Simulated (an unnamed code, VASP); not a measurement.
# Ba2C: VASP beside the unnamed code

Aim: how closely do two programs agree when they are given the same cell, functional and k mesh? The cell is generated by rule, not measured, and may not be a known phase. The cell is taken from a series of runs on this material, whose earlier steps may have relaxed, scaled, displaced or heated it; both programs get it as it stands.

Program: the unnamed code. Level of theory: plane waves, with VASP 6.6.1 beside it; PBEsol. Results are calculated unless marked as measured.

The structure was built from a prototype and need not be the compound's stable phase.

## 1. The structure

It takes space group Fm-3m (No. 225, cubic). The conventional cell has a = 6.878 Å, b = 6.878 Å, c = 6.878 Å, α = 90.00°, β = 90.00°, γ = 90.00°. C has 8 Ba at 2.98 Å nearest. Ba has 4 C at 2.98 Å nearest. Farther neighbours are not listed.

## 2. The unnamed code: zone-centre phonons, PBEsol

The unnamed code runs on its default PAW (the set named soft_2) files.

Second derivatives magnify differences that forces hide, and they need a tight electronic threshold.

Contents of input.yaml:

```yaml
crystal:
  lattice:
    - [0.0, 3.4389909391, 3.4389909391]
    - [3.4389909391, 0.0, 3.4389909391]
    - [3.4389909391, 3.4389909391, 0.0]
  atoms:
    - { symbol: C, position: [0.0, 0.0, 0.0] }
    - { symbol: Ba, position: [0.75, 0.75, 0.75] }
    - { symbol: Ba, position: [0.25, 0.25, 0.25] }
kpoints:
  mp_grid: { grid: [10, 10, 10] }
hamiltonian:
  xc: pbesol
scf:
  occupations: { method: methfessel_paxton, width: 0.2 }
output:
  eigenvalues: true
phonons:
  method: dfpt
```

Command:

```bash
$ dft run input.yaml --threads 8 --pin off --max-ram 14336MiB --backend cpu --events-out ev --progress --plain --runs-dir out
```

Numbers of over 12 decimals in the logs are rounded to 6 here.

The log of the run:

```text
zone centre: on kpoints.mp_grid the ground state, and the responses unless they are solved on pairs of k-points, stand on 102 of the mesh's 1000 k-points, reduced under 8 symmetry operations, with k and −k counted as one. Each operation leaves every solved displacement unchanged or reverses it
Engine: dft, aarch64-unknown-linux-gnu
Pseudopotentials: kind: paw
Pseudopotential: C, paw, valence charge 4, recommended cutoff 420 eV (normal), C.paw
Pseudopotential: Ba, paw, valence charge 10, recommended cutoff 420 eV (normal), Ba.paw
Functional definition: PBEsol
  exchange = pbesol_x
  correlation = pbesol_c
Crystal: 3 atoms, lattice volume = 81.344 Å³
Basis set: ecut = 420 eV, 1639 PW (Γ), exchange–correlation on 72×72×72 points (8 copies of the dense FFT grid, shifted against one another)
Bands: 16, of which v1, the nominal top of the filled ones, is band 12 counted from 1 (11 counted from 0)
Symmetry: 48 space group operations
k-points: 102 of 1000 (irreducible under 8 space group operations, time reversal used)
Non-local potential: C, projectors of the file, l = 0: 2, l = 1: 2, l = 2: 1
Non-local potential: Ba, projectors of the file, l = 0: 3, l = 1: 2, l = 2: 2, l = 3: 2
PAW form: soft (Blöchl's): semilocal exchange-correlation on the pseudo side does not see the compensation charge
PAW frozen core: C, regenerated for the run's functional, and the local potential with it (the file was generated under x = pbe(κ = 0.804, μ = 0.219515), c = pbe(β = 0.066725))
PAW frozen core: Ba, regenerated for the run's functional, and the local potential with it (the file was generated under x = pbe(κ = 0.804, μ = 0.219515), c = pbe(β = 0.066725))
PAW one-centre angular grid: C, 110 points (default); XC on 64 Gauss nodes
PAW one-centre angular grid: Ba, 194 points (default); XC on 64 Gauss nodes
Initial density: superposition of atomic densities (neutral atoms: chi_scale 0, normalization atom), corrected by the library's trained network
Initial wavefunctions: pseudopotential atomic-orbital guess
Functional: x = pbesol(κ = 0.804, μ = 0.123457), c = pbesol(β = 0.046)
SCF iter   1: F=—  HF=-11970.148340 eV  |F-HF|=—  |Δ(HF+E_count)|=         —  Δρ=1.59e-2  dr2=4.77e-1  ethr=1.77e-3  ⟨swp⟩=8.2  Hψ=9993  notcnv=0
preconditioner: auto → Kerker (q_TF=auto, 2.226 Å⁻¹)  [metal: Δε(μ)=0.039 eV  Ē_g=10.843 eV  σ=0.200 eV  W_gap=0.17  n_scr=14 (ndim 8)  ℏωp=18.4 eV  f_vac=0.000  D(μ)=1.01/eV (n_scr^D=0)]
SCF iter   2: F=—  HF=-11970.087903 eV  |F-HF|=—  |Δ(HF+E_count)|=   6.04e-2  S|Δr|=    0.00e0  Δρ=5.28e-3  dr2=2.94e-2  ethr=1.77e-3  ⟨swp⟩=2.0  Hψ=3042  notcnv=0
SCF iter   3: F=—  HF=-11970.084218 eV  |F-HF|=—  |Δ(HF+E_count)|=   3.68e-3  S|Δr|=    0.00e0  Δρ=1.38e-3  dr2=1.70e-3  ethr=1.22e-4  ⟨swp⟩=2.0  Hψ=2038  notcnv=0
SCF iter   4: F=—  HF=-11970.084314 eV  |F-HF|=—  |Δ(HF+E_count)|=   9.52e-5  S|Δr|=    0.00e0  Δρ=2.41e-4  dr2=1.16e-4  ethr=7.08e-6  ⟨swp⟩=2.0  Hψ=2361  notcnv=0
SCF iter   5: F=—  HF=-11970.084306 eV  |F-HF|=—  |Δ(HF+E_count)|=   7.35e-6  S|Δr|=    0.00e0  Δρ=7.42e-5  dr2=9.21e-6  ethr=4.84e-7  ⟨swp⟩=1.0  Hψ=1651  notcnv=0
SCF iter   6: F=—  HF=-11970.084306 eV  |F-HF|=—  |Δ(HF+E_count)|=   4.24e-7  S|Δr|=    0.00e0  Δρ=1.79e-5  dr2=5.45e-7  ethr=3.84e-8  ⟨swp⟩=2.1  Hψ=1952  notcnv=0
SCF iter   7: F=—  HF=-11970.084306 eV  |F-HF|=—  |Δ(HF+E_count)|=   3.90e-8  S|Δr|=    0.00e0  Δρ=4.01e-6  dr2=1.75e-8  ethr=2.27e-9  ⟨swp⟩=2.1  Hψ=2711  notcnv=0
SCF iter   8: F=—  HF=-11970.084306 eV  |F-HF|=—  |Δ(HF+E_count)|=   2.51e-9  S|Δr|=    0.00e0  Δρ=8.84e-7  dr2=6.27e-10  ethr=7.30e-11  ⟨swp⟩=2.4  Hψ=2750  notcnv=0
SCF iter   9: F=—  HF=-11970.084306 eV  |F-HF|=—  |Δ(HF+E_count)|=  2.00e-11  S|Δr|=    0.00e0  Δρ=1.18e-7  dr2=2.27e-11  ethr=2.61e-12  ⟨swp⟩=2.0  Hψ=2158  notcnv=0
SCF iter  10: F=-11970.084306 eV  HF=-11970.084306 eV  |F-HF|=1.82e-12  |Δ(HF+E_count)|=  5.46e-12  S|Δr|=    0.00e0  Δρ=1.99e-8  dr2=4.87e-13  ethr=1.00e-12  ⟨swp⟩=5.6  Hψ=7220  notcnv=0
SCF 1 converged in 10 iterations: F = -11970.084306 eV  dr2 = 4.87e-13
  greatest PAW one-centre occupation: 0.956 electrons in one spin orbital (limit 2), on the Ba atom at site 2 (counted from 0), in its partial waves of l = 0
DFPT response loops at Γ: preconditioner auto → Kerker (q_TF=auto, 2.226 Å⁻¹) (partly filled bands, converged f_vac=0.000); β = 1.00, the filter's whole step (`scf.mixing.beta` (0.50) is not read by the response loops under this deck's `scf.mixing.preconditioner`; to damp them name `kerker` or `kerker_dos`, under which they read `scf.mixing.beta`, and type it under 1.00, their step now; both keys bind the ground state too); Broyden in place of MSR1
SCF converged after 10 iterations
Stability not checked: this state was not tested for a lower state beside it, because cold or Methfessel-Paxton smearing, or corrected tetrahedra, fill the levels in a way that the test cannot read (fill_not_monotonic; see scf.lower_state_search)
Free energy (F): -11970.084306 eV
Harris-Foulkes:  -11970.084306 eV  (|F-HF|=1.82e-12)
Internal energy: -11970.090601 eV  (E = F + TS)
E sigma→0 (E₀):  -11970.085880 eV
Entropy (-TS):   0.006295 eV (2.098 meV/atom)
Fermi energy:    10.193559 eV
--- Per-component energies (eV) ---
  E_band       = -45.583003
  E_kinetic    = 422.910271
  E_local      = -560.599125  (includes V_loc(G=0)·N_el)
  E_nonlocal   = 144.683027
  E_hartree    = 179.117271
  E_xc         = -381.732704
  E_vxc        = -331.236731  (∫ρ·V_xc dr)
  E_paw        = -10375.663980  (= ΣΔE_a)
  E_vpaw       = -79.574998  (= ΣTr[D̂ρ^β])
  E_aug_tail   = 0.000000  (compensation charges beyond the density's cutoff)
  E_ewald      = -1399.129328
  E_core_change = 0.323967  (= ΣΔE_core)
  E_smearing   = 0.006295  (= −TS)
  E_closure    = -0.000000  (closes the sum)
  Σ components = -11970.084306   (vs F -11970.084306, Δ=0.00e0)
--- Band table (eV; the first three rows and the last of 102) ---
  k-point 0: bands = [... 8 lower, 2.0575, 8.0942, 8.0942, 8.0942, 10.2985, 10.3527, 10.3527, 14.6288]
  k-point 1: bands = [... 8 lower, 2.1464, 8.1003, 8.1830, 8.1830, 10.5024, 10.5024, 10.6434, 14.2074]
  k-point 2: bands = [... 8 lower, 2.3504, 8.2619, 8.4363, 8.4363, 10.9311, 10.9311, 11.4330, 13.4611]
  k-point 101: bands = [... 8 lower, 2.6770, 9.2089, 9.3290, 9.6993, 10.9817, 12.1519, 12.2543, 13.3248]
--- Phonons (Γ-DFPT): 2 representative perturbations + reference, on 102 of 1000 k-points (Σ response iterations 7) ---
  k mesh reduced under 8 symmetry operations, with k and −k counted as one. Each operation leaves every solved displacement unchanged or reverses it
  ASR residual: 2.191e-5 → 0.000e0 eV/Å²; symmetrization residual: 1.936e-7 eV/Å²
  ASR residual per site (eV/Å²): 2.19e-5 2.07e-6 2.07e-6
  Γ frequencies (cm⁻¹): 0.00 0.00 0.00 68.64 68.64 68.64 230.79 230.79 230.79
  non-analytic LO–TO correction: not included (Born effective charges unavailable; polar crystals: no LO–TO splitting at Γ)
```

Wall time 6.3 s (8 threads of Arm Neoverse V2, shared host); peak memory 0.87 GiB.

Reading the cycles: dr2 is the Hartree energy of the density residual (eV), the measure of convergence; HF is the Harris–Foulkes estimate of the energy, which meets the free energy F at convergence.

(Continued in part 2 of 2.)

[Lines on the potential files, build, host, timing and source positions are cut from VASP's logs without a mark.]

[Logs are printed without paths, hosts, clocks, repeated set-up lines and the standing remarks that a program may print on its own settings, such as how far it seeks lower states.]

[Hosts, paths, dates, database ids (printed as entryN), source tags and the programs' standing remarks are cut or masked in the printed files.]

[VASP runs that did not converge can be left out without a line of their own.]
